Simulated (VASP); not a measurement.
A cell of SrTe (rock salt) near equilibrium:

```yaml
crystal:
  lattice:
    - [0.00000, 3.30729, 3.30729]
    - [3.30729, 0.00000, 3.30729]
    - [3.30729, 3.30729, 0.00000]
  atoms:
    - { symbol: Sr, position: [0.00000, 0.00000, 0.00000] }
    - { symbol: Te, position: [0.50000, 0.50000, 0.50000] }
```

Level of theory: PBEsol GGA, VASP's PBE PAW potentials (set 64) (plane waves; VASP).

Unless said otherwise, spin-orbit coupling is left out, though it shifts the bands of the heavy elements here.

```
run               ΔE (meV/atom)   σxx   σyy   σzz  largest shear component, with its sign (GPa)  largest force (eV/Å)  gap (eV)
----------------  -------------  ----  ----  ----  --------------------------------------------  --------------------  --------
as it is                    0.0  0.01  0.01  0.01                                          0.00                 0.000      1.55
after one change           22.4  3.57  3.57  0.65                                          0.00                 0.000      1.35
```
Stress is in GPa, positive when the cell is compressed; gaps are those on the k-mesh, and 0.00 means metallic.

Problem. What was changed between the two runs?
A. uniaxial strain of -3.0 % along z
B. biaxial strain of +1.5 % in the xz plane
C. biaxial strain of -4.0 % in the yz plane
D. biaxial strain of -3.0 % in the xy plane

Solution. D, biaxial strain of -3.0 % in the xy plane

The compound is SrTe in the rock salt structure.
